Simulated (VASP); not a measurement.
A periodic (001) film of InAs (zinc blende), modelled as a strained bulk cell without vacuum, under biaxial in-plane strain, normal axis and ions relaxed with PBEsol. Gaps from mBJ with SOC in VASP (PAW), over mesh and path in the film cell's folded zone.

Spin-orbit coupling is included in the gaps but not in the relaxation. Strain is counted from a cell relaxed on a coarse 5×5×4 mesh, which came out slightly tetragonal: 4.327 Å in the plane and 6.044 Å along the normal, where cubic zinc blende has a ratio of √2. The row at 0 % is thus already under slight in-plane tension, and its gap isn't that of the cubic crystal.

| strain (%) | gap (eV) |
|---|---|
| -1 | 0.518 |
| +0 | 0.473 |
| +1 | 0.382 |

**Question.** Take the slope on the side of tension and predict the gap at +2 %.

**Answer.** The slope is -0.091 eV per cent, which gives 0.473 + (-0.091)(+2) = 0.29 eV. The run gave 0.28 eV, -0.01 eV from the line.

Runs of the series that failed, ran out of time, didn't relax or are held back are left out.

The compound is InAs in the zinc blende structure.
